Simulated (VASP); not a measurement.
# Which face does Au expose?

How do surface energy, work function and relaxation of Au depend on the face?

Calculated with VASP 6.6.1; PBEsol; plane waves and PAW (Au).

## Step 1: The starting structure

The structure is cubic, space group Fm-3m (No. 225). The conventional cell has a = 4.080 Å, b = 4.080 Å, c = 4.080 Å, α = 90.00°, β = 90.00°, γ = 90.00°. Nearest to Au lie 12 Au at 2.88 Å.

Coordinates:

```
Au
1.0
     0.00000    2.04000    2.04000
     2.04000    0.00000    2.04000
     2.04000    2.04000    0.00000
Au
1
Direct
  0.00000 0.00000 0.00000
```

## Step 2: The bulk reference, job relaxation, k-mesh 16×16×16

The bulk crystal is relaxed first, so that the slabs are cut at this functional's lattice.

INCAR reads:

```
SYSTEM = Au
PREC = Accurate
ENCUT = 420
EDIFF = 1E-06
NELM = 120
ISMEAR = 1
SIGMA = 0.15
LREAL = .FALSE.
ALGO = Normal
GGA = PS
NBANDS = 11
LASPH = .TRUE.
LORBIT = 11
LWAVE = .FALSE.
LCHARG = .FALSE.
KPAR = 4
IBRION = 2
NSW = 30
ISIF = 3
EDIFFG = -0.01
POTIM = 0.4
```

POSCAR reads:

```
Au
1.0
    0.0000000000      2.0400000000      2.0400000000
    2.0400000000      0.0000000000      2.0400000000
    2.0400000000      2.0400000000      0.0000000000
Au
1
Direct
    0.0000000000      0.0000000000      0.0000000000
```

KPOINTS reads:

```
Automatic mesh
0
Gamma
16 16 16
0 0 0
```

The projector-augmented-wave data sets are Au (PBE family, release 64).

Launch:

```sh
$ mpirun -np 4 vasp_std
```

The program printed:

```text
[banner, memory and clock lines left out]
running    4 mpi-ranks, on    1 nodes
 distrk:  each k-point on    1 cores,    4 groups
 distr:  one band on    1 cores,    1 groups

 POSCAR found type information on POSCAR Au
 POSCAR found :  1 types and       1 ions
|                                                                             |
|               ----> ADVICE to this user running VASP <----                  |
|                                                                             |
|     You enforced a specific xc type in the INCAR file but a different       |
|     [... a line on the potential file left out ...]
|     I HOPE YOU KNOW WHAT YOU ARE DOING!                                     |
|                                                                             |

 LDA part: xc-table for (Slater+PW92), standard interpolation
 POSCAR, INCAR and KPOINTS ok, starting setup
 FFT: planning ... GRIDC
 FFT: planning ... GRID_SOFT
 FFT: planning ... GRID
 WAVECAR not read
 entering main loop
       N       E                     dE             d eps       ncg     rms          rms(c)
DAV:   1     0.364400816074E+02    0.36440E+02   -0.49954E+03  3694   0.740E+02
DAV:   2    -0.383945111249E+01   -0.40280E+02   -0.37383E+02  3574   0.166E+02
DAV:   3    -0.425968761369E+01   -0.42024E+00   -0.42004E+00  3645   0.167E+01
DAV:   4    -0.426105513190E+01   -0.13675E-02   -0.13675E-02  3562   0.110E+00
DAV:   5    -0.426106513604E+01   -0.10004E-04   -0.10005E-04  3664   0.912E-02    0.971E+00
DAV:   6    -0.395009506386E+01    0.31097E+00   -0.89325E-01  3343   0.799E+00    0.599E+00
DAV:   7    -0.392678077849E+01    0.23314E-01   -0.80376E-02  3625   0.237E+00    0.285E+00
DAV:   8    -0.392379565895E+01    0.29851E-02   -0.17664E-03  3457   0.412E-01    0.292E-01
DAV:   9    -0.392378524443E+01    0.10415E-04   -0.81902E-06  3607   0.271E-02    0.134E-02
DAV:  10    -0.392378859394E+01   -0.33495E-05   -0.10959E-06  3406   0.894E-03    0.117E-03
DAV:  11    -0.392378867010E+01   -0.76153E-07   -0.50459E-08  1787   0.197E-03
   1 F= -.39237887E+01 E0= -.39238025E+01  d E =-.392379E+01
 curvature:   0.00 expect dE= 0.000E+00 dE for cont linesearch  0.000E+00
 trial: gam= 0.00000 g(F)=  0.469E-64 g(S)=  0.841E-04 ort = 0.000E+00 (trialstep = 0.100E+01)
 search vector abs. value=  0.841E-04
 bond charge predicted
       N       E                     dE             d eps       ncg     rms          rms(c)
DAV:   1    -0.392497571253E+01   -0.11871E-02   -0.22140E-02  3337   0.145E+00    0.205E-01
DAV:   2    -0.392383607704E+01    0.11396E-02   -0.34381E-03  3304   0.490E-01    0.868E-02
DAV:   3    -0.392378297139E+01    0.53106E-04   -0.21247E-04  3589   0.118E-01    0.625E-02
DAV:   4    -0.392377998519E+01    0.29862E-05   -0.81883E-06  3403   0.202E-02    0.103E-03
DAV:   5    -0.392377989410E+01    0.91084E-07   -0.13420E-07  1841   0.319E-03
   2 F= -.39237799E+01 E0= -.39237969E+01  d E =0.877599E-05
 trial-energy change:    0.000009  1 .order    0.000006   -0.000084    0.000096
 step:   0.4680(harm=  0.4680)  dis= 0.00000  next Energy=    -3.923808 (dE=-0.197E-04)
 bond charge predicted
       N       E                     dE             d eps       ncg     rms          rms(c)
DAV:   1    -0.392414429900E+01   -0.36431E-03   -0.62640E-03  3325   0.773E-01    0.109E-01
DAV:   2    -0.392381873665E+01    0.32556E-03   -0.97189E-04  3274   0.260E-01    0.453E-02
DAV:   3    -0.392380556099E+01    0.13176E-04   -0.60806E-05  3568   0.632E-02    0.327E-02
DAV:   4    -0.392380710027E+01   -0.15393E-05   -0.23865E-06  3364   0.109E-02    0.108E-03
DAV:   5    -0.392380713853E+01   -0.38257E-07   -0.38083E-08  1631   0.177E-03
   3 F= -.39238071E+01 E0= -.39238225E+01  d E =-.184684E-04
 curvature:  -0.23 expect dE=-0.311E-07 dE for cont linesearch -0.311E-07
 trial: gam= 0.00000 g(F)=  0.378E-62 g(S)=  0.133E-06 ort =-0.335E-05 (trialstep = 0.894E+00)
 search vector abs. value=  0.133E-06
 reached required accuracy - stopping structural energy minimisation
```

The job ended after 23 s (4 MPI ranks of AMD EPYC 7R13 (Zen 3), shared host; peak memory 0.48 GiB; 73 s of CPU time).

Lines that name or quote the potential files are left out of all logs, and their timing lines are given in words.

OUTCAR, selected parts (step 2):

```text
ion  position               nearest neighbor table
   1  0.000  0.000  0.000-

  LATTYP: Found a face centered cubic cell.
 ALAT       =     4.0800000000

 Subroutine GETGRP returns: Found 48 space group operations
 (whereof 48 operations were pure point group operations)

The static configuration has the point symmetry O_h .

 Found    145 irreducible k-points:

   k-points           NKPTS =    145   k-points in BZ     NKDIM =    145   number of bands    NBANDS=     11

   dimension x,y,z NGX =    20 NGY =   20 NGZ =   20
   dimension x,y,z NGXF=    40 NGYF=   40 NGZF=   40

   ENCUT  =  420.0 eV  30.87 Ry    5.56 a.u.   4.82  4.82  4.82*2*pi/ulx,y,z

   NELECT =      11.0000    total number of electrons

 k-points in reciprocal lattice and weights: Automatic mesh
   0.00000000  0.00000000  0.00000000       0.000
   0.06250000  0.00000000  0.00000000       0.002
   0.12500000  0.00000000  0.00000000       0.002
   0.18750000  0.00000000  0.00000000       0.002
   0.25000000  0.00000000  0.00000000       0.002
   0.31250000  0.00000000  0.00000000       0.002
   0.37500000  0.00000000  0.00000000       0.002
   0.43750000  0.00000000  0.00000000       0.002
   0.50000000  0.00000000  0.00000000       0.001
[...]
-0.31250000  0.50000000  0.18750000       0.003
  -0.25000000  0.50000000  0.25000000       0.001

 average (electrostatic) potential at core
       1 -64.0496

 E-fermi :   9.2688

 k-point     1 :       0.0000    0.0000    0.0000
  band No.  band energies     occupation
    ...
      2       4.6249      2.00000
      3       4.6249      2.00000
      4       4.6249      2.00000
      5       6.1610      2.00000
      6       6.1610      2.00000
      7      23.8119      0.00000
      8      27.8195      0.00000
      9      27.8195      0.00000
     10      27.8195      0.00000
     11      32.6932      0.00000

 k-point     2 :       0.0625    0.0000    0.0000
  band No.  band energies     occupation
    ...
      2       4.5794      2.00000
      3       4.6722      2.00000
      4       4.6722      2.00000
      5       6.1393      2.00000
      6       6.1393      2.00000
      7      23.9742      0.00000
      8      26.9387      0.00000
      9      27.9831      0.00000
     10      27.9831      0.00000
     11      33.4168      0.00000

 k-point     3 :       0.1250    0.0000    0.0000
  band No.  band energies     occupation
    ...
      2       4.4697      2.00000
      3       4.7905      2.00000
      4       4.7905      2.00000
      5       6.1014      2.00000
      6       6.1014      2.00000
      7      24.2704      0.00000
      8      25.2555      0.00000
      9      28.4370      0.00000
     10      28.4370      0.00000
     11      32.7284      0.00000

  Total       -0.0010721     -0.0010721     -0.0010721      0.0000000      0.0000000     -0.0000000
  in kB       -0.1010154     -0.1010154     -0.1010154      0.0000000      0.0000000     -0.0000000
  external PRESSURE =      -0.1010154 kB  Pullay stress =       0.0000000 kB

  energy-cutoff  :      420.00
  volume of cell :       17.00
      direct lattice vectors                 reciprocal lattice vectors
    -0.000000000  2.040992904  2.040992904    -0.244978804  0.244978804  0.244978804
     2.040992904 -0.000000000  2.040992904     0.244978804 -0.244978804  0.244978804
     2.040992904  2.040992904 -0.000000000     0.244978804  0.244978804 -0.244978804

 POSITION                                       TOTAL-FORCE (eV/Angst)
 -----------------------------------------------------------------------------------
      0.00000      0.00000      0.00000         0.000000      0.000000      0.000000
 -----------------------------------------------------------------------------------
    total drift:                               -0.000000     -0.000000     -0.000000

  FREE ENERGIE OF THE ION-ELECTRON SYSTEM (eV)
  ---------------------------------------------------
  free  energy   TOTEN  =        -3.9238071385 eV

  energy  without entropy=       -3.9238532301  energy(sigma->0) =       -3.92382250

 reached required accuracy - stopping structural energy minimisation

 total charge
# of ion       s       p       d       tot
------------------------------------------
    1        0.536   0.360   8.750   9.646

[... 3 further parts left out ...]
```

CONTCAR:

```
Au
   1.00000000000000
    -0.0000000000000000    2.0409929041808081    2.0409929041808081
     2.0409929041808081   -0.0000000000000000    2.0409929041808081
     2.0409929041808081    2.0409929041808081   -0.0000000000000000
  Au
     1
Direct
     0.0000000000000000    0.0000000000000000    0.0000000000000000
```

This run has no spin polarisation. Its electron count is odd, so without a moment it is a metal by construction. The PAW data sets were made with PBE, which is usual practice but a small mismatch for other functionals. The run keeps the 48 symmetry operations of its start, so it cannot find a distortion of lower symmetry.

Little changed from the start: no atom moved by 0.005 Å and no cell edge by 0.1 %.

Numbers from this step:

| Item | Value |
| --- | --- |
| electronic cycles | 21 |
| electrons | 11 |
| free energy (TOTEN) | -3.924 eV |
| Fermi energy | 9.269 eV |
| metallic | yes |

The run ended after 3 ionic steps, 0.000 eV below its first step, once forces and stress met EDIFFG = -0.01.

Energy at zero smearing: -3.92382 eV.

## Step 3: The bulk reference, job self-consistent run, k-mesh 20×20×20

INCAR reads:

```
SYSTEM = Au
PREC = Normal
ENCUT = 320
EDIFF = 1E-06
NELM = 120
ISMEAR = 1
SIGMA = 0.15
LREAL = .FALSE.
ALGO = Fast
GGA = PS
NBANDS = 11
LASPH = .TRUE.
LORBIT = 11
LWAVE = .FALSE.
LCHARG = .FALSE.
KPAR = 4
```

POSCAR reads:

```
Au
1.0
    0.0000000000      2.0409929042      2.0409929042
    2.0409929042      0.0000000000      2.0409929042
    2.0409929042      2.0409929042      0.0000000000
Au
1
Direct
    0.0000000000      0.0000000000      0.0000000000
```

KPOINTS reads:

```
Automatic mesh
0
Gamma
20 20 20
0 0 0
```

Launch:

```sh
$ mpirun -np 4 vasp_std
```

The program printed:

```text
[banner, memory and clock lines left out]
running    4 mpi-ranks, on    1 nodes
 distrk:  each k-point on    1 cores,    4 groups
 distr:  one band on    1 cores,    1 groups

 POSCAR found type information on POSCAR Au
 POSCAR found :  1 types and       1 ions
 [... a notice as in an earlier step ...]

 LDA part: xc-table for (Slater+PW92), standard interpolation
 POSCAR, INCAR and KPOINTS ok, starting setup
 FFT: planning ... GRIDC
 FFT: planning ... GRID_SOFT
 FFT: planning ... GRID
 WAVECAR not read
 entering main loop
       N       E                     dE             d eps       ncg     rms          rms(c)
DAV:   1     0.264973325808E+02    0.26497E+02   -0.42506E+03  6838   0.579E+02
DAV:   2    -0.400188178303E+01   -0.30499E+02   -0.29031E+02  6430   0.142E+02
DAV:   3    -0.426438614005E+01   -0.26250E+00   -0.26239E+00  6465   0.124E+01
DAV:   4    -0.426520915502E+01   -0.82301E-03   -0.82299E-03  6298   0.816E-01
DAV:   5    -0.426521505787E+01   -0.59028E-05   -0.59023E-05  6502   0.664E-02    0.963E+00
RMM:   6    -0.395327498466E+01    0.31194E+00   -0.41488E-01  5655   0.569E+00    0.593E+00
RMM:   7    -0.393112615363E+01    0.22149E-01   -0.45375E-02  5897   0.209E+00    0.287E+00
RMM:   8    -0.392820499644E+01    0.29212E-02   -0.39863E-03  6001   0.555E-01    0.382E-01
RMM:   9    -0.392816996260E+01    0.35034E-04   -0.47640E-04  6304   0.188E-01    0.111E-01
RMM:  10    -0.392817239826E+01   -0.24357E-05   -0.73203E-05  6254   0.637E-02    0.784E-02
RMM:  11    -0.392817184641E+01    0.55184E-06   -0.14466E-05  5797   0.270E-02    0.997E-03
RMM:  12    -0.392817188174E+01   -0.35326E-07   -0.16109E-06  4790   0.867E-03
   1 F= -.39281719E+01 E0= -.39282727E+01  d E =0.302427E-03
```

It took 9 s on 4 MPI ranks; peak memory 0.39 GiB; 28 s of CPU time.

Parts of OUTCAR (step 3):

```text
  LATTYP: Found a face centered cubic cell.
 ALAT       =     4.0819858084

The static configuration has the point symmetry O_h .

 Found    256 irreducible k-points:

   k-points           NKPTS =    256   k-points in BZ     NKDIM =    256   number of bands    NBANDS=     11

   dimension x,y,z NGX =    14 NGY =   14 NGZ =   14
   dimension x,y,z NGXF=    28 NGYF=   28 NGZF=   28

   ENCUT  =  320.0 eV  23.52 Ry    4.85 a.u.   4.21  4.21  4.21*2*pi/ulx,y,z

   NELECT =      11.0000    total number of electrons

 E-fermi :   9.2769

 k-point     1 :       0.0000    0.0000    0.0000
  band No.  band energies     occupation
    ...
      2       4.6293      2.00000
      3       4.6293      2.00000
      4       4.6293      2.00000
      5       6.1654      2.00000
      6       6.1654      2.00000
      7      23.8136      0.00000
      8      27.8190      0.00000
      9      27.8190      0.00000
     10      27.8190      0.00000
     11      32.6946      0.00000

 k-point     2 :       0.0500    0.0000    0.0000
  band No.  band energies     occupation
    ...
      2       4.5998      2.00000
      3       4.6602      2.00000
      4       4.6602      2.00000
      5       6.1512      2.00000
      6       6.1512      2.00000
      7      23.9197      0.00000
      8      27.2237      0.00000
      9      27.9242      0.00000
     10      27.9242      0.00000
     11      33.2216      0.00000

  Total       -0.0938071     -0.0938071     -0.0938071     -0.0000000      0.0000000     -0.0000000
  in kB       -8.8387657     -8.8387657     -8.8387657     -0.0000000      0.0000000     -0.0000000
  external PRESSURE =      -8.8387657 kB  Pullay stress =       0.0000000 kB

  energy-cutoff  :      320.00
  volume of cell :       17.00
      direct lattice vectors                 reciprocal lattice vectors
     0.000000000  2.040992904  2.040992904    -0.244978804  0.244978804  0.244978804
     2.040992904  0.000000000  2.040992904     0.244978804 -0.244978804  0.244978804
     2.040992904  2.040992904  0.000000000     0.244978804  0.244978804 -0.244978804

 POSITION                                       TOTAL-FORCE (eV/Angst)
 -----------------------------------------------------------------------------------
      0.00000      0.00000      0.00000        -0.000000      0.000000      0.000000
 -----------------------------------------------------------------------------------
    total drift:                               -0.000000     -0.000000      0.000000

  FREE ENERGIE OF THE ION-ELECTRON SYSTEM (eV)
  ---------------------------------------------------
  free  energy   TOTEN  =        -3.9281718817 eV

  energy  without entropy=       -3.9284743083  energy(sigma->0) =       -3.92827269

 total charge
# of ion       s       p       d       tot
------------------------------------------
    1        0.537   0.360   8.747   9.643

[... 2 parts as in an earlier step ...]

[... 6 further parts left out ...]
```

This step gave:

* electronic cycles: 12
* free energy (TOTEN): -3.928 eV
* energy at zero smearing: -3.928 eV
* Fermi energy: 9.277 eV

Energy at zero smearing: -3.92827 eV.

The run ends at a pressure of -0.88 GPa.

(Continued in part 2 of 4.)

[Lines on the potential files, build, host, timing and source positions are cut from VASP's logs without a mark.]

[Logs are printed without paths, hosts, clocks, repeated set-up lines and the standing remarks that a program may print on its own settings, such as how far it seeks lower states.]

[Hosts, paths, dates, database ids (printed as entryN), source tags and the programs' standing remarks are cut or masked in the printed files.]

[Runs that stopped without an error message from VASP are left out.]

[In band tables of VASP the shares of atoms and orbitals are scaled to a sum of 1 inside the atoms' spheres.]
